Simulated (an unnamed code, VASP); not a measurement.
# Ti4O5 (amorphous TiO1.25) in two plane-wave programs, part 2 of 2

One calculation is typed for both programs; each brings its own data sets. How far apart do they land? Of the first pair: The structure shown is the start of the unnamed-code relaxation below; VASP solves that cell, so the two are compared at the walk's first step.

VASP 6.6.1 and the unnamed code.

So far: The structure; the unnamed code: relaxation, PBE.

## Step 3: VASP: single point, PBE, start cell, pair 1

Level of this step: PBE, no spin polarisation; plane waves and PAW (Ti_sv, O) (VASP).

The same cell, functional, mesh and smearing now go to VASP, with its own data sets.

Lines of VASP's logs that name or quote its potential files are left out.

Contents of INCAR:

```
SYSTEM = Ti4O5
PREC = Accurate
ENCUT = 520
EDIFF = 1E-06
NELM = 120
ISMEAR = -1
SIGMA = 0.1
LREAL = Auto
ALGO = Normal
GGA = PE
NBANDS = 272
LASPH = .TRUE.
LORBIT = 11
LWAVE = .FALSE.
LCHARG = .FALSE.
ISIF = 2
GGA_COMPAT = .FALSE.
NCORE = 2
```

Contents of POSCAR:

```
Ti4O5
1.0
    8.5363800000      0.0000000000      0.0000000000
    0.0000000000      8.5363800000      0.0000000000
    0.0000000000      0.0000000000      8.5363800000
Ti O
24 30
Direct
    0.5954631823      0.3827032067      0.4722610755
    0.0827517051      0.9867180233      0.5503152390
    0.6109029823      0.8810526242      0.9159854646
    0.2544052631      0.7100550819      0.4794538200
    0.0531841366      0.2315384273      0.2713210986
    0.2587982259      0.0526218374      0.8564403178
    0.8016630000      0.1385950485      0.4412057570
    0.5121140343      0.0466005496      0.5848732132
    0.4308383647      0.1010732887      0.1420391313
    0.8566160363      0.8793657265      0.1209529098
    0.7509857809      0.5408147247      0.8910100066
    0.9531792165      0.4283314473      0.5995515664
    0.2867257549      0.3077534037      0.5745409647
    0.1118389762      0.4560246849      0.8941495107
    0.9322218552      0.8304691216      0.7896789974
    0.5890435993      0.6680114990      0.1579943723
    0.5003760376      0.2807161818      0.8400750669
    0.9153060196      0.5023440850      0.2849099970
    0.2257748601      0.8213903317      0.1518442244
    0.6927760948      0.2762880753      0.1674948866
    0.4317872447      0.6442309269      0.8184265461
    0.3011229584      0.4602185001      0.1911348839
    0.6871531024      0.7651135493      0.5174558771
    0.7955948540      0.1429528676      0.8352252360
    0.9584156282      0.6005355900      0.7922562023
    0.4592227619      0.4550289467      0.6646494181
    0.7558356118      0.4923398443      0.1125769940
    0.4732919575      0.5410255870      0.3294253536
    0.8573071958      0.9125648108      0.5495889358
    0.4586604626      0.8624616055      0.1439954641
    0.6264950717      0.1148261910      0.9958788151
    0.7743914868      0.5422907603      0.4988180001
    0.2139431469      0.0630243733      0.0853523390
    0.2493328554      0.2913178654      0.8192465659
    0.8649333793      0.0895110105      0.2100304813
    0.0255846155      0.2181486766      0.5153589695
    0.4636742975      0.8070282719      0.5122077508
    0.7623957696      0.7526141057      0.2835745363
    0.1640508037      0.5031055319      0.5671373580
    0.0382832067      0.8155564771      0.0168806918
    0.2839142587      0.5937879991      0.9820556255
    0.0257954777      0.0426761695      0.7909793144
    0.4596444863      0.3279141744      0.0762969783
    0.3851515514      0.8686468972      0.8242838299
    0.1604427169      0.6272682331      0.2792167172
    0.2875106310      0.0762969783      0.6005941629
    0.1344129479      0.7894681352      0.6473001436
    0.0734971967      0.3909619769      0.1064385606
    0.5766261577      0.1592946893      0.3567788688
    0.1725438652      0.9095307379      0.3573645972
    0.9087458618      0.3397341730      0.8176299556
    0.6687260876      0.7143308990      0.7485257217
    0.2719302562      0.2779866876      0.3331740152
    0.6784843224      0.2087067352      0.6441020667
```

Contents of KPOINTS:

```
Automatic mesh
0
Gamma
1 1 1
0 0 0
```

The projector-augmented-wave data sets are Ti_sv and O (PBE family, release 64).

Run with:

```sh
> mpirun -np 8 vasp_gam
```

Numbers of over 12 decimals in the logs are rounded to 6 here.

Output:

```text
[banner, memory and clock lines left out]
running    8 mpi-ranks, on    1 nodes
[...]
LDA part: xc-table for (Slater+PW92), standard interpolation
 POSCAR, INCAR and KPOINTS ok, starting setup
[...]
entering main loop
       N       E                     dE             d eps       ncg     rms          rms(c)
DAV:   1     0.985312746855E+04    0.98531E+04   -0.25402E+05   552   0.231E+03
DAV:   2     0.188311139805E+04   -0.79700E+04   -0.77758E+04   544   0.739E+02
DAV:   3    -0.267002403126E+03   -0.21501E+04   -0.20696E+04   712   0.306E+02
DAV:   4    -0.559854953389E+03   -0.29285E+03   -0.28745E+03   744   0.117E+02
[...]
DAV:  27    -0.470784701046E+03    0.40950E-05   -0.56343E-05   800   0.284E-02    0.160E-02
DAV:  28    -0.470784701603E+03   -0.55738E-06   -0.29372E-05   760   0.183E-02    0.103E-02
DAV:  29    -0.470784701747E+03   -0.14438E-06   -0.93726E-06   584   0.120E-02
   1 F= -.47078470E+03 E0= -.47024846E+03  d E =-.107248E+01
```

Hardware: 8 MPI ranks of Intel Xeon Platinum 8259CL at 2.50GHz (Skylake/Cascade Lake), shared host.

Parts of OUTCAR (step 3):

```text
  Total      -15.4080702     -3.4934873    -17.9540936      4.6157156     -1.9414722      9.7264742
  in kB      -39.6860260     -8.9980528    -46.2437291     11.8885367     -5.0005820     25.0521385
  external PRESSURE =     -31.6426026 kB  Pullay stress =       0.0000000 kB

 POSITION                                       TOTAL-FORCE (eV/Angst)
 -----------------------------------------------------------------------------------
      5.08310      3.26690      4.03140        -0.227988     -0.510039      0.266735
      0.70640      8.42300      4.69770        -0.370381      0.213515      0.313498
      5.21490      7.52100      7.81920        -0.340786      0.566010      0.325377
      2.17170      6.06130      4.09280         0.050922      0.279883     -0.156300
      0.45400      1.97650      2.31610        -0.114696     -0.501462      0.285538
      2.20920      0.44920      7.31090         0.091393      0.120177     -0.684130
      6.84330      1.18310      3.76630         0.109647     -0.587566      0.278282
      4.37160      0.39780      4.99270        -0.318228      0.306386     -0.373099
      3.67780      0.86280      1.21250        -0.222323      0.101686      0.247148
      7.31240      7.50660      1.03250         0.366983      0.267099      0.933490
      6.41070      4.61660      7.60600         0.772473     -0.681234     -0.071984
      8.13670      3.65640      5.11800         0.557604     -0.134476      0.137216
      2.44760      2.62710      4.90450         0.067894     -0.048062      0.133814
      0.95470      3.89280      7.63280        -0.212827     -0.393607      0.321170
[...]
-----------------------------------------------------------------------------------
    total drift:                               -0.013884     -0.004057     -0.011774

  FREE ENERGIE OF THE ION-ELECTRON SYSTEM (eV)
  ---------------------------------------------------
  free  energy   TOTEN  =      -470.7847017474 eV

  energy  without entropy=     -469.7122260799  energy(sigma->0) =     -470.24846391

[... 3 further parts left out ...]
[key lines of the parts left out:]
E-fermi :   8.0503
```

The run ends at a pressure of -3.16 GPa, with forces up to 1.3 eV/Å.

## Step 4: Side by side

Known differences besides the potentials themselves: the cutoff is 420 eV in the unnamed code and 520 eV in VASP (PREC = Accurate, projectors in real space). Total energies have different zeros and are not compared.

Forces on 10 of the 54 atoms, those with the largest forces and the largest differences (eV/Å; atoms numbered as in POSCAR):

| atom | unnamed code x, y, z | VASP x, y, z |
| --- | --- | --- |
| Ti4 | 0.001, 0.313, -0.141 | 0.051, 0.280, -0.156 |
| Ti10 | 0.409, 0.255, 0.943 | 0.367, 0.267, 0.933 |
| Ti11 | 0.793, -0.670, -0.056 | 0.772, -0.681, -0.072 |
| Ti18 | -0.548, 1.070, -0.518 | -0.511, 1.084, -0.494 |
| Ti19 | -0.650, -0.139, 0.759 | -0.642, -0.155, 0.733 |
| Ti20 | 0.592, -0.077, -0.720 | 0.597, -0.085, -0.703 |
| Ti24 | 0.759, -0.136, 0.138 | 0.788, -0.184, 0.144 |
| O33 | 0.601, -0.161, -0.356 | 0.540, -0.144, -0.334 |
| O41 | 0.684, 0.340, -0.462 | 0.681, 0.358, -0.431 |
| O47 | 0.356, 0.233, -0.133 | 0.341, 0.208, -0.061 |

The forces differ by 20 meV/Å r.m.s., which is 5.8 % of the r.m.s. force of 0.350 eV/Å (both taken over all components).

## Step 5: unnamed code: relaxation, PBE

This run makes the geometry at which the two programs are then compared. The cell compared in this pair holds 593.47 Å³, against 622.04 Å³ for the pair before.

The structure compared here is the end of the unnamed-code relaxation.

This is the run of step 2 again, met here at its other cell.

## Step 6: VASP: single point, PBE, relaxed cell, pair 2

The same cell, functional, mesh and smearing now go to VASP, with its own data sets.

INCAR: that of step 3 with these lines changed.

```diff
@@ -2,3 +2,3 @@
 PREC = Accurate
-ENCUT = 520
+ENCUT = 600
 EDIFF = 1E-06
```

Contents of POSCAR:

```
Ti4O5
1.0
    8.5932840000      0.3338500000      0.2816770000
    0.3338500000      8.5538530000     -0.0418090000
    0.2816770000     -0.0418090000      8.0956000000
Ti O
24 30
Direct
    0.5857200000      0.3529500000      0.4799700000
    0.1044100000      0.9902900000      0.5529300000
    0.6343800000      0.8744500000      0.9335100000
    0.2650900000      0.6954600000      0.4527300000
    0.0481100000      0.2208600000      0.2448000000
    0.2565500000      0.0827700000      0.8454100000
    0.7922500000      0.0840000000      0.4530000000
    0.5130100000      0.0331400000      0.6083800000
    0.4230500000      0.1223900000      0.1754200000
    0.8710200000      0.8602200000      0.1394000000
    0.7646000000      0.5238300000      0.9106600000
    0.9518800000      0.4276100000      0.5708700000
    0.2996700000      0.3219400000      0.5603800000
    0.0931100000      0.4910200000      0.8700500000
    0.9531000000      0.8411000000      0.7987900000
    0.5548200000      0.6938200000      0.2675300000
    0.4992900000      0.2924900000      0.8295100000
    0.9070500000      0.5205900000      0.2333400000
    0.2428700000      0.8049300000      0.1405000000
    0.6913400000      0.2675500000      0.1506500000
    0.3893500000      0.6880300000      0.7536100000
    0.2884500000      0.4753200000      0.1707900000
    0.7341700000      0.7445900000      0.5780500000
    0.8145500000      0.1572400000      0.8583400000
    0.9116200000      0.6250300000      0.7349000000
    0.4584400000      0.4669500000      0.6707500000
    0.6891100000      0.5039700000      0.1455000000
    0.4329600000      0.5163100000      0.3588100000
    0.9043500000      0.8940700000      0.5544100000
    0.4645400000      0.8693500000      0.1414400000
    0.6152000000      0.1027400000      0.9890500000
    0.7603200000      0.5029200000      0.4904200000
    0.2205700000      0.0741100000      0.0799000000
    0.2494400000      0.3049500000      0.8167000000
    0.8678500000      0.0804300000      0.2042800000
    0.9950900000      0.1982300000      0.4840100000
    0.4979300000      0.7801300000      0.5094700000
    0.7773400000      0.7471400000      0.3184800000
    0.1533200000      0.5096000000      0.5757300000
    0.0536400000      0.8077900000      0.0045800000
    0.2898900000      0.6101100000      0.9550600000
    0.0287200000      0.0599500000      0.7937900000
    0.4510300000      0.3306200000      0.0698000000
    0.4253800000      0.9168500000      0.8136800000
    0.1280200000      0.6301500000      0.2726100000
    0.2905200000      0.0931400000      0.5826100000
    0.1956500000      0.7991900000      0.6713100000
    0.0824400000      0.3985000000      0.0923500000
    0.5805800000      0.1334000000      0.3602800000
    0.1862900000      0.9059500000      0.3471300000
    0.9188300000      0.3535500000      0.8024500000
    0.6159700000      0.6742000000      0.8095100000
    0.2658000000      0.2739600000      0.3207800000
    0.6751600000      0.1931200000      0.6616800000
```

KPOINTS is that of step 3.

Run with:

```sh
> mpirun -np 8 vasp_gam
```

Output:

```text
[... set-up lines as in an earlier step ...]
 entering main loop
       N       E                     dE             d eps       ncg     rms          rms(c)
DAV:   1     0.105182294889E+05    0.10518E+05   -0.27360E+05   544   0.256E+03
DAV:   2     0.211151483467E+04   -0.84067E+04   -0.82109E+04   544   0.806E+02
DAV:   3    -0.189076234704E+03   -0.23006E+04   -0.22013E+04   696   0.330E+02
DAV:   4    -0.555721008854E+03   -0.36664E+03   -0.35946E+03   760   0.128E+02
[...]
DAV:  25    -0.474703217241E+03    0.36109E-05   -0.49484E-05   784   0.300E-02    0.138E-02
DAV:  26    -0.474703217596E+03   -0.35483E-06   -0.16800E-05   728   0.164E-02    0.105E-02
DAV:  27    -0.474703217795E+03   -0.19930E-06   -0.99918E-06   680   0.129E-02
   1 F= -.47470322E+03 E0= -.47426098E+03  d E =-.884481E+00
```

Hardware: 8 MPI ranks of Intel Xeon Platinum 8259CL at 2.50GHz (Skylake/Cascade Lake), shared host.

OUTCAR, selected parts (step 6):

```text
  Total        1.5736392      1.3531377      1.4401014     -0.0713939     -0.0325037     -0.0987727
  in kB        4.2483264      3.6530424      3.8878166     -0.1927407     -0.0877495     -0.2666549
  external PRESSURE =       3.9297285 kB  Pullay stress =       0.0000000 kB

 POSITION                                       TOTAL-FORCE (eV/Angst)
 -----------------------------------------------------------------------------------
      5.28629      3.19456      4.03587         0.010258      0.009213     -0.025977
      1.38358      8.48253      4.46431        -0.004425      0.025216      0.007825
      6.00629      7.65268      7.69945         0.022568      0.004701      0.014679
      2.63770      6.01843      3.71071         0.015735     -0.029715     -0.005743
      0.55611      1.89503      1.98612        -0.003215     -0.035129     -0.017197
      2.47037      0.75831      6.91290        -0.030578     -0.020922     -0.010520
      6.96367      0.96408      3.88695         0.004900     -0.008516     -0.001402
      4.59087      0.42931      5.06832         0.027908     -0.041594     -0.030289
      3.72566      1.18081      1.53418         0.011382     -0.043398      0.035173
      7.81137      7.64316      1.33791        -0.028529     -0.006589     -0.003960
      7.00182      4.69795      7.56581        -0.022649     -0.003834     -0.002838
      8.48333      3.95163      4.87178         0.027453     -0.022013     -0.013574
      2.84048      2.83044      4.60756        -0.003006     -0.008188     -0.034266
      1.20912      4.19482      7.04927         0.007084      0.043280     -0.024468
[...]
-----------------------------------------------------------------------------------
    total drift:                                0.002450      0.008723      0.006273

  FREE ENERGIE OF THE ION-ELECTRON SYSTEM (eV)
  ---------------------------------------------------
  free  energy   TOTEN  =      -474.7032177948 eV

  energy  without entropy=     -473.8187366944  energy(sigma->0) =     -474.26097724

[... 1 part as in an earlier step ...]

[... 2 further parts left out ...]
[key lines of the parts left out:]
E-fermi :   8.5639
```

The run ends at a pressure of 0.39 GPa, with forces up to 0.067 eV/Å.

## Step 7: Comparison

What differs besides the data sets and the points named for the pairs above, as far as they apply: the cutoff is 420 eV in the unnamed code and 600 eV in VASP (PREC = Accurate, projectors in real space). Total energies have different zeros and are not compared.

Both answers:

| quantity | unnamed code | VASP | difference |
| --- | --- | --- | --- |
| pressure (GPa) | 0.02 | 0.39 | -0.37 |

Forces on 8 of the 54 atoms, those with the largest forces and the largest differences (eV/Å; atoms numbered as in POSCAR):

| atom | unnamed code x, y, z | VASP x, y, z |
| --- | --- | --- |
| Ti8 | 0.001, -0.013, -0.009 | 0.028, -0.042, -0.030 |
| Ti9 | 0.007, -0.003, 0.011 | 0.011, -0.043, 0.035 |
| Ti14 | -0.003, 0.001, -0.003 | 0.007, 0.043, -0.024 |
| Ti19 | 0.009, -0.007, -0.007 | 0.014, -0.003, -0.065 |
| O27 | -0.014, 0.009, 0.010 | -0.044, 0.020, 0.024 |
| O32 | -0.009, -0.004, -0.004 | -0.047, 0.009, -0.032 |
| O40 | -0.004, 0.009, 0.010 | 0.040, -0.017, -0.002 |
| O45 | 0.007, -0.004, -0.002 | -0.051, -0.002, 0.008 |

The forces differ by 18 meV/Å r.m.s., which is 88.7 % of the r.m.s. force of 0.020 eV/Å (both taken over all components).

## Step 8: Results

```
r.m.s. force difference (single point, PBE, start cell, pair 1)   : 5.8 % of the r.m.s. force
r.m.s. force difference (single point, PBE, relaxed cell, pair 2) : 18 meV/Å
```

The r.m.s. force difference is 5.8 % of the r.m.s. force (single point, PBE, start cell, pair 1), beyond the 3 % picked in this series as the mark of a large difference. What causes the difference of the single point, PBE, start cell, pair 1 pair stays open here. What causes the difference of the single point, PBE, relaxed cell, pair 2 pair stays open here. How closely two codes agree says nothing of how well the functional describes the real material.

[Lines on the potential files, build, host, timing and source positions are cut from VASP's logs without a mark.]

[Logs are printed without paths, hosts, clocks, repeated set-up lines and the standing remarks that a program may print on its own settings, such as how far it seeks lower states.]

[Hosts, paths, dates, database ids (printed as entryN), source tags and the programs' standing remarks are cut or masked in the printed files.]

[VASP runs that did not converge can be left out without a line of their own.]
